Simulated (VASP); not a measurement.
# BBrCl₂: atomisation energy, by ENCUT and potentials

BBrCl₂, molecule in box, 4 atoms in the cell.

| ENCUT (eV) | Potentials | Atomisation energy (eV) | Shortest bond (Å) | Time (s) |
|---|---|---|---|---|
| 400 | Cl, B_s, Br | 13.01 | 1.750 | 183 |
| 480 | Cl_GW, B_GW, Br_GW | 13.02 | 1.753 | 376 |
| 1050 | Cl_h, B_h, Br | 13.04 | 1.752 | 808 |

## Input of the first row

INCAR.step1:
```
SYSTEM = BBrCl2
PREC = Accurate
ENCUT = 400
EDIFF = 1E-6
ISMEAR = 0
SIGMA = 0.002
LREAL = .FALSE.
LASPH = .TRUE.
ALGO = All
NELM = 300
LWAVE = .FALSE.
LCHARG = .FALSE.
GGA = RP
ISYM = 0
ISPIN = 2
MAGMOM = 1
ISEARCH = 1
LMAXMIX = 4
NBANDS = 10
```

INCAR.step2, as INCAR.step1 but for:
```
- NBANDS = 10
+ NBANDS = 8
```

INCAR.step4:
```
SYSTEM = BBrCl2
PREC = Accurate
ENCUT = 400
EDIFF = 1E-6
ISMEAR = 0
SIGMA = 0.01
LREAL = .FALSE.
LASPH = .TRUE.
ALGO = Normal
NELM = 120
LWAVE = .FALSE.
LCHARG = .FALSE.
GGA = RP
ISYM = 0
IBRION = 2
NSW = 40
EDIFFG = -0.01
```

KPOINTS:
```
Automatic mesh
0
Gamma
  1 1 1
  0 0 0
```

POSCAR.step1:
```
Cl
1.0
   12.0000000000      0.0000000000      0.0000000000
    0.0000000000     12.4000000000      0.0000000000
    0.0000000000      0.0000000000     12.8000000000
Cl
1
Direct
    0.5000000000      0.5000000000      0.5000000000
```

POSCAR.step2:
```
B
1.0
   12.0000000000      0.0000000000      0.0000000000
    0.0000000000     12.4000000000      0.0000000000
    0.0000000000      0.0000000000     12.8000000000
B
1
Direct
    0.5000000000      0.5000000000      0.5000000000
```

POSCAR.step3:
```
Br
1.0
   12.0000000000      0.0000000000      0.0000000000
    0.0000000000     12.4000000000      0.0000000000
    0.0000000000      0.0000000000     12.8000000000
Br
1
Direct
    0.5000000000      0.5000000000      0.5000000000
```

POSCAR.step4:
```
BBrCl2
1.0
   12.7300000000      0.0000000000      0.0000000000
    0.0000000000     12.7300000000      0.0000000000
    0.0000000000      0.0000000000     12.7300000000
Cl B Br
2 1 1
Direct
    0.5631089350      0.5801162550      0.6070748507
    0.5521753132      0.3940445322      0.4581984541
    0.5200214724      0.5241068163      0.4891186413
    0.4368910650      0.6059554678      0.3929251493
```

Commands (each step's output is kept before the next begins):
```
cat potpaw_PBE.64/Cl/POTCAR > POTCAR
cp INCAR.step1 INCAR
cp POSCAR.step1 POSCAR
mpirun -np 4 vasp_gam > vasp.out
cat potpaw_PBE.64/B_s/POTCAR > POTCAR
rm WAVECAR CHG
cp INCAR.step2 INCAR
cp POSCAR.step2 POSCAR
mpirun -np 4 vasp_gam > vasp.out
cat potpaw_PBE.64/Br/POTCAR > POTCAR
rm WAVECAR CHG
cp INCAR.step1 INCAR
cp POSCAR.step3 POSCAR
mpirun -np 4 vasp_gam > vasp.out
cat potpaw_PBE.64/Cl/POTCAR potpaw_PBE.64/B_s/POTCAR potpaw_PBE.64/Br/POTCAR > POTCAR
rm WAVECAR CHG
cp INCAR.step4 INCAR
cp POSCAR.step4 POSCAR
mpirun -np 4 vasp_gam > vasp.out
```

Changes of the last row against the first:
```
(all steps)
- ENCUT = 400
+ ENCUT = 1050
- cat potpaw_PBE.64/Cl/POTCAR > POTCAR
- cat potpaw_PBE.64/B_s/POTCAR > POTCAR
- cat potpaw_PBE.64/Cl/POTCAR potpaw_PBE.64/B_s/POTCAR potpaw_PBE.64/Br/POTCAR > POTCAR
+ cat potpaw_PBE.64/Cl_h/POTCAR > POTCAR
+ cat potpaw_PBE.64/B_h/POTCAR > POTCAR
+ cat potpaw_PBE.64/Cl_h/POTCAR potpaw_PBE.64/B_h/POTCAR potpaw_PBE.64/Br/POTCAR > POTCAR
```

VASP 6.6.1 took 183 s on 4 cores (AMD EPYC 7R13 (Zen 3)), a shared host.
